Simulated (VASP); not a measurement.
Method: LDA (Ceperley-Alder, Perdew-Zunger), VASP's LDA PAW potentials (set 64) (plane waves; VASP).

A VASP calculation is set up with these files.

**INCAR**
```
! general
SYSTEM  = WSe2
PREC    = Accurate
ENCUT   = 520
LREAL   = .FALSE.
LASPH   = .TRUE.
ICHARG  = 11

! electronic loop
EDIFF   = 1E-7
NELM    = 100
ALGO    = Normal
LMAXMIX = 6

! smearing
ISMEAR  = 0
SIGMA   = 0.05

! output
LWAVE   = .FALSE.
LCHARG  = .FALSE.
LORBIT  = 11
```

File POSCAR:
```
WSe2
1
    1.6278036187    -2.8194382550    -0.0000000000
    1.6278036187     2.8194382550    -0.0000000000
    0.0000000000    -0.0000000000    12.8438337403
W Se
2 4
Direct
  0.3333330000   0.6666670000   0.2500000000
  0.6666670000   0.3333330000   0.7500000000
  0.3333330000   0.6666670000   0.8800284277
  0.6666670000   0.3333330000   0.3800284277
  0.6666670000   0.3333330000   0.1199715723
  0.3333330000   0.6666670000   0.6199715723
```

**KPOINTS**
```
k-points along high-symmetry lines
10
Line-mode
Reciprocal
  0.000000   0.000000   0.000000 ! GAMMA
  0.000000   0.500000   0.000000 ! M

  0.000000   0.500000   0.000000 ! M
 -0.333333   0.666667   0.000000 ! K

 -0.333333   0.666667   0.000000 ! K
  0.000000   0.000000   0.000000 ! GAMMA

  0.000000   0.000000   0.000000 ! GAMMA
  0.000000   0.000000   0.500000 ! A

  0.000000   0.000000   0.500000 ! A
  0.000000   0.500000   0.500000 ! L

  0.000000   0.500000   0.500000 ! L
 -0.333333   0.666667   0.500000 ! H

 -0.333333   0.666667   0.500000 ! H
  0.000000   0.000000   0.500000 ! A

  0.000000   0.500000   0.500000 ! L
  0.000000   0.500000   0.000000 ! M

 -0.333333   0.666667   0.500000 ! H
 -0.333333   0.666667   0.000000 ! K
```

POTCAR, in this order: W_sv Se (LDA.64 set). Program: vasp_std. Read from the step before: CHGCAR.

What VASP printed:

**OSZICAR**
```
       N       E                     dE             d eps       ncg     rms          rms(c)
DAV:   1     0.514177441745E+03    0.51418E+03   -0.28642E+04  6244   0.165E+03
DAV:   2    -0.139925121477E+02   -0.52817E+03   -0.51699E+03  6698   0.435E+02
DAV:   3    -0.462732326719E+02   -0.32281E+02   -0.31850E+02  6985   0.953E+01
DAV:   4    -0.471366988974E+02   -0.86347E+00   -0.86040E+00  6809   0.152E+01
DAV:   5    -0.471567971822E+02   -0.20098E-01   -0.20085E-01  7148   0.223E+00
DAV:   6    -0.471572952863E+02   -0.49810E-03   -0.49790E-03  7002   0.357E-01
DAV:   7    -0.471573082763E+02   -0.12990E-04   -0.12988E-04  7197   0.585E-02
DAV:   8    -0.471573086023E+02   -0.32604E-06   -0.32607E-06  6684   0.104E-02
DAV:   9    -0.471573086145E+02   -0.12180E-07   -0.12212E-07  4854   0.206E-03
   1 F= -.47157309E+02 E0= -.47157309E+02  d E =-.579640E-23
```

### OUTCAR
```
 val. band max:        6.5996350188   @ k =   0.0000   0.0000   0.0000

 cond. band min:       7.4507702170   @ k =  -0.1852   0.3704   0.0000



 k-point     1 :       0.0000    0.0000    0.0000
  band No.  band energies     occupation
      1     -67.2409      2.00000
      2     -67.2408      2.00000
      3     -31.7819      2.00000
      4     -31.7819      2.00000
      5     -31.6124      2.00000
      6     -31.6124      2.00000
      7     -31.6124      2.00000
      8     -31.6124      2.00000
      9      -8.8469      2.00000
     10      -8.5630      2.00000
     11      -7.6440      2.00000
     12      -7.1663      2.00000
     13      -0.7134      2.00000
     14       0.4989      2.00000
     15       2.7956      2.00000
     16       3.8986      2.00000
     17       3.8986      2.00000
     18       3.9166      2.00000
     19       3.9166      2.00000
     20       5.0542      2.00000
     21       5.0543      2.00000
     22       5.1138      2.00000
     23       5.1138      2.00000
     24       5.3420      2.00000
     25       5.5916      2.00000
     26       6.5996      2.00000
     27       9.3129      0.00000
     28       9.3309      0.00000
     29       9.3686      0.00000
     30       9.3832      0.00000
     31       9.4142      0.00000

 k-point     2 :       0.0000    0.0556    0.0000
  band No.  band energies     occupation
      1     -67.2405      2.00000
      2     -67.2405      2.00000
      3     -31.7804      2.00000
      4     -31.7803      2.00000
      5     -31.6206      2.00000
      6     -31.6206      2.00000
      7     -31.6143      2.00000
      8     -31.6143      2.00000
      9      -8.7976      2.00000
     10      -8.5140      2.00000
     11      -7.6168      2.00000
     12      -7.1444      2.00000
     13      -0.6503      2.00000
     14       0.5620      2.00000
     15       2.7503      2.00000
     16       3.7478      2.00000
     17       3.7717      2.00000
     18       3.9455      2.00000
...
```

The density is held fixed in this step, so its total energy and stress have no physical meaning. Unless said otherwise, spin-orbit coupling is left out, though it shifts the bands of the heavy elements here.

The compound is WSe2 in the 2H layered structure. It was relaxed first.
